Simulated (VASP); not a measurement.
# LuP (F-43m) in VASP: further runs

LuP is run at these levels: r2SCAN; tasks: single point.

All numbers are computed with VASP 6.6.1; they aren't measurements. Logs are shortened: lines on timing, memory, paths and dates and some standing lists are left out, and cuts for length are marked.

### 1 The cell of the first run

The structure is cubic, space group F-43m (No. 216). Conventional cell: a = 6.054 Å, b = 6.054 Å, c = 6.054 Å, α = 90.00°, β = 90.00°, γ = 90.00°. Within 3.5 Å of Lu (site symmetry -43m) lie 4 P at 2.62 Å. P (site symmetry -43m) has 4 Lu at 2.62 Å within 3.5 Å.

### 2 Single point, r2SCAN (27.74 Å³/atom)

The input, POSCAR:

```
LuP
1.0
    0.0000000000      3.0271612359      3.0271612359
    3.0271612359      0.0000000000      3.0271612359
    3.0271612359      3.0271612359      0.0000000000
Lu P
1 1
Direct
    0.0000000000      0.0000000000      0.0000000000
    0.2500000000      0.2500000000      0.2500000000
```

The input, INCAR.step1:

```
SYSTEM = LuP
PREC = Accurate
ENCUT = 660
ISMEAR = 0
SIGMA = 0.05
LREAL = .FALSE.
LASPH = .TRUE.
NELM = 120
NBANDS = 22
GGA = PE
ALGO = Normal
EDIFF = 1E-5
LWAVE = .TRUE.
LCHARG = .FALSE.
GGA_COMPAT = .FALSE.
```

The input, INCAR.step2:

```
SYSTEM = LuP
PREC = Accurate
ENCUT = 660
EDIFF = 1E-6
ISMEAR = 0
SIGMA = 0.05
LREAL = .FALSE.
LASPH = .TRUE.
NELM = 120
ALGO = Normal
ISIF = 2
LWAVE = .FALSE.
LCHARG = .TRUE.
METAGGA = R2SCAN
LMIXTAU = .TRUE.
LELF = .TRUE.
LVHAR = .TRUE.
NBANDS = 22
ISTART = 1
GGA_COMPAT = .FALSE.
```

The input, KPOINTS:

```
Automatic mesh
0
G
  6 6 6
  0 0 0
```

Potentials or basis: VASP PAW PBE potentials, release 64 (Lu, P).

The run is started by

```console
cat potpaw_PBE.64/Lu/POTCAR potpaw_PBE.64/P/POTCAR > POTCAR
cp INCAR.step1 INCAR
mpirun -np 1 vasp_std > vasp.out
cp INCAR.step2 INCAR
mpirun -np 1 vasp_std > vasp.out
```

OUTCAR:

```text
SYSTEM = LuP
   PREC = Accurate
   ENCUT = 660
   EDIFF = 1E-6
   ISMEAR = 0
   LREAL = .FALSE.
   LASPH = .TRUE.
   NELM = 120
   ISIF = 2
   METAGGA = R2SCAN
   ISTART = 1

 ion  position               nearest neighbor table
   1  0.000  0.000  0.000-   2 2.62   2 2.62   2 2.62   2 2.62
   2  0.250  0.250  0.250-   1 2.62   1 2.62   1 2.62   1 2.62

  LATTYP: Found a face centered cubic cell.
 ALAT       =     6.0543224718

  Lattice vectors:

 A1 = (   0.0000000000,   3.0271612359,   3.0271612359)
 A2 = (   3.0271612359,   0.0000000000,   3.0271612359)
 A3 = (   3.0271612359,   3.0271612359,   0.0000000000)

Analysis of symmetry for initial positions (statically):
=====================================================================
 Subroutine PRICEL returns:
 Original cell was already a primitive cell.

 Routine SETGRP: Setting up the symmetry group for a
 face centered cubic supercell.

 Subroutine GETGRP returns: Found 24 space group operations
 (whereof 24 operations were pure point group operations)
 out of a pool of 48 trial point group operations.

The static configuration has the point symmetry T_d .

Analysis of symmetry for dynamics (positions and initial velocities):
=====================================================================
 Subroutine PRICEL returns:
 Original cell was already a primitive cell.

 Routine SETGRP: Setting up the symmetry group for a
 face centered cubic supercell.

 Subroutine GETGRP returns: Found 24 space group operations
 (whereof 24 operations were pure point group operations)
 out of a pool of 48 trial point group operations.

The dynamic configuration has the point symmetry T_d .

 Subroutine INISYM returns: Found 24 space group operations
 (whereof 24 operations are pure point group operations),
 and found     1 'primitive' translations

----------------------------------------------------------------------------------------

                                     Primitive cell

  volume of cell :      55.4800

  direct lattice vectors                    reciprocal lattice vectors
     0.000000000  3.027161236  3.027161236    -0.165171248  0.165171248  0.165171248
     3.027161236  0.000000000  3.027161236     0.165171248 -0.165171248  0.165171248
     3.027161236  3.027161236  0.000000000     0.165171248  0.165171248 -0.165171248

  length of vectors
     4.281052475  4.281052475  4.281052475     0.286084994  0.286084994  0.286084994

  position of ions in fractional coordinates (direct lattice)
     0.000000000  0.000000000  0.000000000
     0.250000000  0.250000000  0.250000000

  ion indices of the primitive-cell ions
   primitive index   ion index
                 1           1
                 2           2

----------------------------------------------------------------------------------------

 KPOINTS: Automatic mesh

Automatic generation of k-mesh.
 Grid dimensions read from file:
 generate k-points for:    6    6    6

 Generating k-lattice:

  Cartesian coordinates                     Fractional coordinates (reciprocal lattice)
    -0.027528541  0.027528541  0.027528541     0.166666667  0.000000000  0.000000000
     0.027528541 -0.027528541  0.027528541     0.000000000  0.166666667  0.000000000
     0.027528541  0.027528541 -0.027528541     0.000000000  0.000000000  0.166666667

  Length of vectors
     0.047680832  0.047680832  0.047680832

  Shift w.r.t. Gamma in fractional coordinates (k-lattice)
     0.000000000  0.000000000  0.000000000

 Subroutine IBZKPT returns following result:
 ===========================================

 Found     16 irreducible k-points:

 Following reciprocal coordinates:
            Coordinates               Weight
  0.000000  0.000000  0.000000      1.000000
  0.166667  0.000000  0.000000      8.000000
  0.333333  0.000000  0.000000      8.000000
  0.500000  0.000000  0.000000      4.000000
  0.166667  0.166667  0.000000      6.000000
  0.333333  0.166667  0.000000     24.000000
[... 8 lines left out ...]
 -0.333333  0.333333  0.166667     24.000000
 -0.333333  0.500000  0.166667     12.000000
   k-points           NKPTS =     16   k-points in BZ     NKDIM =     16   number of bands    NBANDS=     22
   number of dos      NEDOS =    301   number of ions     NIONS =      2
   total plane-waves  NPLWV =  46656
   dimension x,y,z NGX =    36 NGY =   36 NGZ =   36
   dimension x,y,z NGXF=    72 NGYF=   72 NGZF=   72
   ions per type =               1   1
   NGX,Y,Z   is equivalent  to a cutoff of  13.98, 13.98, 13.98 a.u.
   NGXF,Y,Z  is equivalent  to a cutoff of  27.96, 27.96, 27.96 a.u.
 SYSTEM =  LuP
   PREC   = accura    normal or accurate (medium, high low for compatibility)
   ISTART =      1    job   : 0-new  1-cont  2-samecut
   ICHARG =      0    charge: 1-file 2-atom 10-const
   ISPIN  =      1    spin polarized calculation?
   LNONCOLLINEAR =      F non collinear calculations
   LSORBIT =      F    spin-orbit coupling
   LASPH  =      T    aspherical Exc in radial PAW
   ENCUT  =  660.0 eV  48.51 Ry    6.96 a.u.   8.97  8.97  8.97*2*pi/ulx,y,z
   NELM   =    120;   NELMIN=  2; NELMDL=  0     # of ELM steps
   EDIFF  = 0.1E-05   stopping-criterion for ELM
   LREAL  =      F    real-space projection
   EDIFFG = 0.1E-04   stopping-criterion for IOM
   NSW    =      0    number of steps for IOM
   IBRION =     -1    ionic relax: 0-MD 1-quasi-New 2-CG
   NFREE  =      0    steps in history (QN), initial steepest desc. (CG)
   ISIF   =      2    stress and relaxation
   ISYM   =      2    0-nonsym 1-usesym 2-fastsym
   POTIM  = 0.5000    time-step for ionic-motion
   TEBEG  =    0.0;   TEEND  =   0.0 temperature during run
   PSTRESS=    0.0 pullay stress
   NELECT =      30.0000    total number of electrons
   NUPDOWN=      -1.0000    fix difference up-down
   EMIN   =  10.00;   EMAX   =-10.00  energy-range for DOS
   EFERMI =   0.00;   METHOD = LEGACY
   ISMEAR =     0;   SIGMA  =   0.05  broadening in eV -4-tet -1-fermi 0-gaus
   EFERMI_NEDOS =   21; number of points for ismear=-14 and -15
   IALGO  =     38    algorithm
   IMIX   =      4    mixing-type and parameters
     AMIX     =   0.40;   BMIX     =  1.00
     AMIX_MAG =   1.60;   BMIX_MAG =  1.00
  volume/ion in A,a.u.               =      27.74       187.20
  Fermi-wavevector in a.u.,A,eV,Ry     =   1.333735  2.520395 24.202727  1.778850
  Thomas-Fermi vector in A             =   2.462571
   LORBIT       =      0    0 simple, 1 ext, 2 COOP (PROOUT), +10 PAW based schemes
   METAGGA = R2SCAN    functional components
   LHFCALC =     F    Hartree Fock is set to
   AEXX    =    0.0000 exact exchange contribution
   IVDW    =     0    specifies the selected vdW correction
   LEPSILON=     F    determine dielectric tensor
   LRPA    =     F    only Hartree local field effects (RPA)
 non-spin polarized calculation
 Gauss-broadening in eV      SIGMA  =   0.05
  energy-cutoff  :      660.00
  volume of cell :       55.48
 maximum number of plane-waves:      2158
   NGX = 17   NGY = 17   NGZ = 17

 number of electron      29.9999998 magnetization

 Free energy of the ion-electron system (eV)
  ---------------------------------------------------
  ext. energy  EPLUGINS =         0.00000000
  ---------------------------------------------------
  free energy    TOTEN  =       -49.49271856 eV

  energy without entropy =      -49.49271856  energy(sigma->0) =      -49.49271856

 E-fermi :   1.3291     XC(G=0):  -9.9196

 val. band max:        1.0495191125   @ k =   0.5000   0.5000   0.0000
 cond. band min:       2.9700810222   @ k =   0.5000   0.5000   0.0000
 fundamental gap:      1.9205619097
 Fermi energy:         1.3290927371

 k-point     1 :       0.0000    0.0000    0.0000
  band No.  band energies     occupation
      1     -55.4239      2.00000
      2     -25.4426      2.00000
      3     -25.4426      2.00000
      4     -25.4426      2.00000
      5      -8.3919      2.00000
      6      -2.6502      2.00000
[... 14 lines left out ...]
     21       9.2628      0.00000
     22      11.3415      0.00000

 k-point     2 :       0.1667    0.0000    0.0000
  band No.  band energies     occupation
      1     -55.4235      2.00000
      2     -25.4616      2.00000
      3     -25.4454      2.00000
      4     -25.4454      2.00000
      5      -8.1773      2.00000
      6      -2.6512      2.00000
[... 14 lines left out ...]
     21       9.6054      0.00000
     22       9.9307      0.00000

 k-point     3 :       0.3333    0.0000    0.0000
  band No.  band energies     occupation
      1     -55.4228      2.00000
      2     -25.4992      2.00000
      3     -25.4509      2.00000
      4     -25.4509      2.00000
      5      -7.7160      2.00000
      6      -2.6512      2.00000
[... 14 lines left out ...]
     21       8.4642      0.00000
     22      10.0868      0.00000

 k-point     4 :       0.5000    0.0000    0.0000
  band No.  band energies     occupation
      1     -55.4224      2.00000
      2     -25.5178      2.00000
      3     -25.4536      2.00000
      4     -25.4536      2.00000
      5      -7.4665      2.00000
      6      -2.6492      2.00000
[... 14 lines left out ...]
     21       7.3398      0.00000
     22      12.1237      0.00000

 k-point     5 :       0.1667    0.1667    0.0000
  band No.  band energies     occupation
      1     -55.4234      2.00000
      2     -25.4619      2.00000
      3     -25.4493      2.00000
      4     -25.4493      2.00000
      5      -8.1048      2.00000
      6      -2.6539      2.00000
[... 14 lines left out ...]
     21       9.2958      0.00000
     22       9.8988      0.00000

 k-point     6 :       0.3333    0.1667    0.0000
  band No.  band energies     occupation
      1     -55.4228      2.00000
      2     -25.4897      2.00000
      3     -25.4558      2.00000
      4     -25.4554      2.00000
      5      -7.7207      2.00000
      6      -2.6619      2.00000
[... 14 lines left out ...]
     21       9.0860      0.00000
     22      10.3407      0.00000

 k-point     7 :       0.5000    0.1667    0.0000
  band No.  band energies     occupation
      1     -55.4223      2.00000
      2     -25.5115      2.00000
      3     -25.4641      2.00000
      4     -25.4575      2.00000
      5      -7.3893      2.00000
      6      -2.6747      2.00000
[... 14 lines left out ...]
     21       8.3912      0.00000
     22      11.8368      0.00000

 k-point     8 :      -0.3333    0.1667    0.0000
  band No.  band energies     occupation
      1     -55.4224      2.00000
      2     -25.5055      2.00000
      3     -25.4660      2.00000
      4     -25.4536      2.00000
      5      -7.4737      2.00000
      6      -2.6716      2.00000
[... 14 lines left out ...]
     21       8.6718      0.00000
     22      10.8106      0.00000

 k-point     9 :      -0.1667    0.1667    0.0000
  band No.  band energies     occupation
      1     -55.4230      2.00000
      2     -25.4804      2.00000
      3     -25.4569      2.00000
      4     -25.4476      2.00000
      5      -7.8767      2.00000
      6      -2.6577      2.00000
[... 14 lines left out ...]
     21      10.0061      0.00000
     22      10.0824      0.00000

 k-point    10 :       0.3333    0.3333    0.0000
  band No.  band energies     occupation
      1     -55.4224      2.00000
      2     -25.4997      2.00000
      3     -25.4626      2.00000
      4     -25.4626      2.00000
      5      -7.4804      2.00000
      6      -2.6726      2.00000
[... 14 lines left out ...]
     21       9.2999      0.00000
     22      11.2998      0.00000

 k-point    11 :       0.5000    0.3333    0.0000
  band No.  band energies     occupation
      1     -55.4220      2.00000
      2     -25.5104      2.00000
      3     -25.4731      2.00000
      4     -25.4654      2.00000
      5      -7.2257      2.00000
      6      -2.6930      2.00000
[... 14 lines left out ...]
     21      10.5565      0.00000
     22      11.6389      0.00000

 k-point    12 :      -0.3333    0.3333    0.0000
  band No.  band energies     occupation
      1     -55.4220      2.00000
      2     -25.5042      2.00000
      3     -25.4840      2.00000
      4     -25.4609      2.00000
      5      -7.2248      2.00000
      6      -2.6954      2.00000
[... 14 lines left out ...]
     21      10.1846      0.00000
     22      10.7033      0.00000

 k-point    13 :       0.5000    0.5000    0.0000
  band No.  band energies     occupation
      1     -55.4219      2.00000
      2     -25.5182      2.00000
      3     -25.4692      2.00000
      4     -25.4692      2.00000
      5      -7.1381      2.00000
      6      -2.6973      2.00000
[... 14 lines left out ...]
     21      11.8680      0.00000
     22      12.2802      0.00000

 k-point    14 :       0.5000    0.3333    0.1667
  band No.  band energies     occupation
      1     -55.4223      2.00000
      2     -25.5019      2.00000
      3     -25.4716      2.00000
      4     -25.4595      2.00000
      5      -7.3947      2.00000
      6      -2.6811      2.00000
[... 14 lines left out ...]
     21       9.5381      0.00000
     22      10.5936      0.00000

 k-point    15 :      -0.3333    0.3333    0.1667
  band No.  band energies     occupation
      1     -55.4220      2.00000
      2     -25.5062      2.00000
      3     -25.4794      2.00000
      4     -25.4634      2.00000
      5      -7.2248      2.00000
      6      -2.6954      2.00000
[... 14 lines left out ...]
     21       9.8206      0.00000
     22      11.4769      0.00000

 k-point    16 :      -0.3333    0.5000    0.1667
  band No.  band energies     occupation
      1     -55.4219      2.00000
      2     -25.5092      2.00000
      3     -25.4783      2.00000
      4     -25.4694      2.00000
      5      -7.1402      2.00000
      6      -2.7039      2.00000
[... 14 lines left out ...]
     21      11.5223      0.00000
     22      11.5244      0.00000

------------------------ aborting loop because EDIFF is reached ----------------------------------------

  FORCE on cell =-STRESS in cart. coord.  units (eV):
  Direction    XX          YY          ZZ          XY          YZ          ZX
  --------------------------------------------------------------------------------------
  -------------------------------------------------------------------------------------
  Total        1.0879943      1.0879943      1.0879943      0.0000000      0.0000000      0.0000000
  in kB       31.4195928     31.4195928     31.4195928      0.0000000      0.0000000      0.0000000
  external PRESSURE =      31.4195928 kB  Pullay stress =       0.0000000 kB

 VOLUME and BASIS-vectors are now :
 -----------------------------------------------------------------------------
  energy-cutoff  :      660.00
  volume of cell :       55.48
      direct lattice vectors                 reciprocal lattice vectors
     0.000000000  3.027161236  3.027161236    -0.165171248  0.165171248  0.165171248
     3.027161236  0.000000000  3.027161236     0.165171248 -0.165171248  0.165171248
     3.027161236  3.027161236  0.000000000     0.165171248  0.165171248 -0.165171248

 POSITION                                       TOTAL-FORCE (eV/Angst)
 -----------------------------------------------------------------------------------
      0.00000      0.00000      0.00000        -0.000000      0.000000     -0.000000
      1.51358      1.51358      1.51358         0.000000     -0.000000      0.000000
 -----------------------------------------------------------------------------------
    total drift:                                0.000000      0.000000      0.000000

  FREE ENERGIE OF THE ION-ELECTRON SYSTEM (eV)
  ---------------------------------------------------
  free  energy   TOTEN  =       -49.4927185610 eV

  energy  without entropy=      -49.4927185610  energy(sigma->0) =      -49.49271856
```

It took 3.9 min on 1 thread of Intel Xeon 8259CL, shared host; peak memory 0.24 GiB.

Results:

| Item | Value |
| --- | --- |
| Free energy | -49.4927 eV |
| Pressure | 3.1 GPa |
| Band gap on the k mesh | 1.92 eV |

Levels at points of the mesh, in eV from the valence-band top:
```csv
k point,band 13,band 14,band 15,band 16,band 17,band 18
"(0.00, 0.00, 0.00)",-0.80,-0.80,-0.80,3.83,4.30,4.30
"(0.50, 0.00, 0.00)",-2.18,-0.47,-0.47,4.21,4.77,4.77
"(0.50, 0.50, 0.00)",-2.46,0.00,0.00,1.92,3.86,5.66
```

Caveat: the cell stands under pressure; the PAW data sets were made with another functional, which shifts forces and pressure a little; spin-orbit coupling is left out, which moves the levels of the heavy elements.

### 3 Single point, r2SCAN (28.32 Å³/atom)

This run uses another cell than the first one, of 28.32 Å³/atom.

The input, POSCAR:

```
LuP
1.0
    0.0000000000      3.0480388697      3.0480388697
    3.0480388697      0.0000000000      3.0480388697
    3.0480388697      3.0480388697      0.0000000000
Lu P
1 1
Direct
    0.0000000000      0.0000000000      0.0000000000
    0.2500000000      0.2500000000      0.2500000000
```

The input, INCAR.step1:

```
SYSTEM = LuP
PREC = Accurate ; ENCUT = 660
ISMEAR = 0 ; SIGMA = 0.05
LREAL = .False. ; LASPH = .True.
NELM = 120 ; NBANDS = 22
GGA = PE ; ALGO = Normal
EDIFF = 1E-5 ; LWAVE = .True.
LCHARG = .False. ; GGA_COMPAT = .False.
```

The input, INCAR.step2:

```
SYSTEM = LuP
PREC = Accurate ; ENCUT = 660
EDIFF = 1E-6 ; ISMEAR = 0
SIGMA = 0.05 ; LREAL = .False.
LASPH = .True. ; NELM = 120
ALGO = Normal ; ISIF = 2
LWAVE = .False. ; LCHARG = .True.
METAGGA = R2SCAN ; LMIXTAU = .True.
LELF = .True. ; LVHAR = .True.
NBANDS = 22 ; ISTART = 1
GGA_COMPAT = .False.
```

The input, KPOINTS:

```
Automatic mesh
0
Gamma
  6 6 6
  0 0 0
```

Potentials or basis: VASP PAW PBE potentials, release 64 (Lu, P).

The run is started by

```console
cat potpaw_PBE.64/Lu/POTCAR potpaw_PBE.64/P/POTCAR > POTCAR
cp INCAR.step1 INCAR
mpirun -np 1 vasp_std > vasp.out
cp INCAR.step2 INCAR
mpirun -np 1 vasp_std > vasp.out
```

Run time: 3.8 min. Hardware: 1 thread of Intel Xeon 8259CL, shared host; peak memory 0.24 GiB.

Results (log left out):

```
Free energy            : -49.5106 eV
Pressure               : 1.7 GPa
Band gap on the k mesh : 1.95 eV
```

Levels at points of the mesh, in eV from the valence-band top:
```csv
k point,band 11,band 12,band 13,band 14,band 15,band 16,band 17,band 18,band 19,band 20
"(0.00, 0.00, 0.00)",-3.71,-3.71,-0.75,-0.75,-0.75,3.75,4.29,4.29,8.14,8.14
"(0.50, 0.00, 0.00)",-3.71,-3.71,-2.14,-0.44,-0.44,4.17,4.74,4.74,6.17,6.23
"(0.50, 0.50, 0.00)",-3.72,-3.69,-2.40,0.00,0.00,1.95,3.83,5.62,5.62,5.84
```

Caveat: the PAW data sets were made with another functional, which shifts forces and pressure a little; spin-orbit coupling is left out, which moves the levels of the heavy elements.
